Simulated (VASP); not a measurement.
Calculation: PBE GGA with D3 dispersion (Becke-Johnson damping), VASP's PBE PAW potentials (set 64) (plane waves; VASP).

VASP ran on this input.

File KPOINTS:
```
kpoints
0
G
  12 12 9
0 0 0
```

**POSCAR**
```
AlB2
1
    1.4748779271    -2.5545630579     0.0000000000
    1.4748779271     2.5545630579     0.0000000000
    0.0000000000     0.0000000000     3.2097579121
Al B
1 2
Direct
  0.0000000000   0.0000000000   0.0000000000
  0.3333330000   0.6666670000   0.5000000000
  0.6666670000   0.3333330000   0.5000000000
```

INCAR:
```
SYSTEM  =  AlB2
PREC  =  Accurate; ENCUT  =  520; LREAL  =  .FALSE.
LASPH  =  .TRUE.
EDIFF  =  1E-7; NELM  =  100; ALGO  =  Normal
ISMEAR  =  1; SIGMA  =  0.1
GGA  =  PE; IVDW  =  12
IBRION  =  2; NSW  =  30; ISIF  =  4
EDIFFG  =  -0.01
LWAVE  =  .FALSE.; LCHARG  =  .FALSE.
```

POTCAR, in this order: Al B (PBE.64 set). Program: vasp_std.

Output

### OSZICAR
```
       N       E                     dE             d eps       ncg     rms          rms(c)
DAV:   1     0.698993448949E+01    0.69899E+01   -0.39693E+03  1576   0.878E+02
DAV:   2    -0.186053396582E+02   -0.25595E+02   -0.24602E+02  2256   0.127E+02
DAV:   3    -0.189000865404E+02   -0.29475E+00   -0.29521E+00  1992   0.165E+01
DAV:   4    -0.189005538924E+02   -0.46735E-03   -0.46097E-03  2424   0.641E-01
DAV:   5    -0.189005547034E+02   -0.81099E-06   -0.80996E-06  2080   0.144E-02    0.583E+00
DAV:   6    -0.174452288720E+02    0.14553E+01   -0.30898E+00  1776   0.107E+01    0.275E+00
DAV:   7    -0.172231070272E+02    0.22212E+00   -0.10725E+00  2040   0.626E+00    0.935E-01
DAV:   8    -0.172200786964E+02    0.30283E-02   -0.14303E-02  1704   0.134E+00    0.190E-01
DAV:   9    -0.172199434102E+02    0.13529E-03   -0.80068E-04  2328   0.196E-01    0.813E-02
DAV:  10    -0.172199474265E+02   -0.40163E-05   -0.15106E-05  1968   0.400E-02    0.215E-02
DAV:  11    -0.172199479472E+02   -0.52063E-06   -0.91421E-07  2136   0.100E-02    0.431E-03
DAV:  12    -0.172199479032E+02    0.43937E-07   -0.48840E-08  1560   0.182E-03
   1 F= -.18173728E+02 E0= -.18173645E+02  d E =-.181737E+02
       N       E                     dE             d eps       ncg     rms          rms(c)
DAV:   1    -0.172203706627E+02   -0.42272E-03   -0.10121E-02  2168   0.894E-01    0.655E-02
DAV:   2    -0.172201456852E+02    0.22498E-03   -0.55111E-04  1944   0.166E-01    0.310E-02
DAV:   3    -0.172201068714E+02    0.38814E-04   -0.18395E-04  2008   0.858E-02    0.961E-03
DAV:   4    -0.172201053478E+02    0.15236E-05   -0.48838E-06  1872   0.198E-02    0.326E-03
DAV:   5    -0.172201052008E+02    0.14706E-06   -0.40854E-07  1960   0.438E-03    0.123E-03
DAV:   6    -0.172201051929E+02    0.78534E-08   -0.34431E-08  1112   0.145E-03
   2 F= -.18173883E+02 E0= -.18173662E+02  d E =-.154600E-03
       N       E                     dE             d eps       ncg     rms          rms(c)
DAV:   1    -0.172202245807E+02   -0.11938E-03   -0.14199E-03  2184   0.334E-01    0.246E-02
DAV:   2    -0.172201926845E+02    0.31896E-04   -0.78045E-05  1912   0.623E-02    0.116E-02
DAV:   3    -0.172201874288E+02    0.52557E-05   -0.26691E-05  1992   0.326E-02    0.355E-03
DAV:   4    -0.172201874684E+02   -0.39648E-07   -0.70703E-07  1832   0.751E-03
   3 F= -.18173966E+02 E0= -.18173793E+02  d E =-.237664E-03
```

### OUTCAR
```
------------------------ aborting loop because EDIFF is reached ----------------------------------------
 Edisp (eV)   -0.95378
  FORCE on cell =-STRESS in cart. coord.  units (eV):
  Direction    XX          YY          ZZ          XY          YZ          ZX
  --------------------------------------------------------------------------------------
  Total       0.94341     0.94341     0.94366     0.00000    -0.00000     0.00000
  in kB      62.49341    62.49339    62.51056     0.00000    -0.00000     0.00000
  external pressure =       62.50 kB  Pullay stress =        0.00 kB
  volume of cell :       24.19
      direct lattice vectors                 reciprocal lattice vectors
     1.476200378 -2.556853600 -0.000000000     0.338707405 -0.195552847 -0.000000000
     1.476200378  2.556853600  0.000000000     0.338707405  0.195552847  0.000000000
     0.000000000 -0.000000000  3.204009591     0.000000000 -0.000000000  0.312108928
 POSITION                                       TOTAL-FORCE (eV/Angst)
 -----------------------------------------------------------------------------------
      0.00000      0.00000      0.00000         0.000000     -0.000000      0.000000
      1.47620      0.85229      1.60200        -0.000000      0.000000      0.000000
      1.47620     -0.85229      1.60200         0.000000     -0.000000     -0.000000
 -----------------------------------------------------------------------------------
    total drift:                                0.000000     -0.000000      0.000000
  FREE ENERGIE OF THE ION-ELECTRON SYSTEM (eV)
  ---------------------------------------------------
  free  energy   TOTEN  =       -18.1739660582 eV

  energy  without entropy=      -18.1734467632  energy(sigma->0) =      -18.17379296

 reached required accuracy - stopping structural energy minimisation
```
(Selected blocks of OUTCAR.)

CONTCAR:
```
AlB2
   1.00000000000000
     1.4762003779964854   -2.5568536001644326   -0.0000000000000000
     1.4762003779964854    2.5568536001644326    0.0000000000000000
     0.0000000000000000   -0.0000000000000000    3.2040095906643988
  Al              B
     1     2
Direct
     0.0000000000000000    0.0000000000000000    0.0000000000000000
     0.3333330000000032    0.6666669999999968    0.5000000000000000
     0.6666669999999968    0.3333330000000032    0.5000000000000000
```

The compound is AlB2 in the AlB2 type structure. This cell is one point of a volume scan, at 0.97 of the reference volume. Symmetry was kept, so distortions that lower it aren't found. The electron count is odd and the run is not spin-polarised, which forces a metal.
